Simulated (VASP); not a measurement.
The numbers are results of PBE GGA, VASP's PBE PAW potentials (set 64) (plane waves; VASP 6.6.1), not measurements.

VASP input:

### POSCAR
```
HfC(100) slab
67.2252930
  0.0488822260   0.0000000000   0.0000000000
  0.0000000000   0.0488822260   0.0000000000
  0.0000000000   0.0000000000   0.5000000010
Hf C
8 8
Cart
  0.0488822260   0.0244411130   0.1301027836
  0.0244411130   0.0000000000   0.1638622060
  0.0488822260   0.0244411130   0.1982206610
  0.0244411130   0.0000000000   0.2327519986
  0.0000000000   0.0244411130   0.2672480024
  0.0244411130   0.0000000000   0.3017793400
  0.0000000000   0.0244411130   0.3361377950
  0.0244411130   0.0488822260   0.3698972174
  0.0000000000   0.0244411130   0.1630741756
  0.0244411130   0.0000000000   0.1286143142
  0.0000000000   0.0244411130   0.2326659587
  0.0244411130   0.0488822260   0.1978058732
  0.0000000000   0.0244411130   0.3021941278
  0.0244411130   0.0000000000   0.2673340423
  0.0000000000   0.0244411130   0.3713856868
  0.0244411130   0.0000000000   0.3369258254
```

KPOINTS:
```
Automatic
0
gamma
  8 8 1
0 0 0
```

### INCAR
```
# general
SYSTEM =HfC(100) slab
PREC   =Normal
ENCUT  =450
LREAL  =.FALSE.
LASPH  =.TRUE.

# electronic loop
EDIFF  =1E-6
NELM   =100
NELMIN =4
ALGO   =Normal
LMAXMIX=6

# smearing
ISMEAR =1
SIGMA  =0.1

# functional
GGA    =PE

# output
LWAVE  =.FALSE.
LCHARG =.FALSE.
LORBIT =11
LVHAR  =.TRUE.

# other
LDIPOL =.TRUE.
IDIPOL =3
DIPOL  =0.5 0.5 0.5
```

POTCAR, in this order: Hf_pv C (PBE.64 set). Program: vasp_std. Read from the step before: WAVECAR.

Unless said otherwise, spin-orbit coupling is left out, though it shifts the bands of the heavy elements here.

Q: What does the run give for the energy per atom (σ→0), band gap (on the k-mesh)?

A: 
| Item | Value |
|---|---|
| energy per atom (σ→0) | -10.378 eV/atom |
| band gap (on the k-mesh) | none (metal, semimetal or under 0.01 eV) |

File OSZICAR:
```
       N       E                     dE             d eps       ncg     rms          rms(c)
DAV:   1    -0.166051839374E+03   -0.16605E+03   -0.31696E-04  2712   0.147E-01    0.644E-02
DAV:   2    -0.166052012443E+03   -0.17307E-03   -0.16713E-03  2980   0.350E-01    0.121E-01
DAV:   3    -0.166051702577E+03    0.30987E-03   -0.52211E-04  2908   0.200E-01    0.150E-02
DAV:   4    -0.166051703921E+03   -0.13441E-05   -0.24680E-05  2076   0.121E-02    0.103E-02
DAV:   5    -0.166051704150E+03   -0.22833E-06   -0.10756E-06  1644   0.388E-03
   1 F= -.16605170E+03 E0= -.16605192E+03  d E =0.644380E-03
```

The cell is a thin slab with vacuum, built from HfC (rock salt): (100) face.
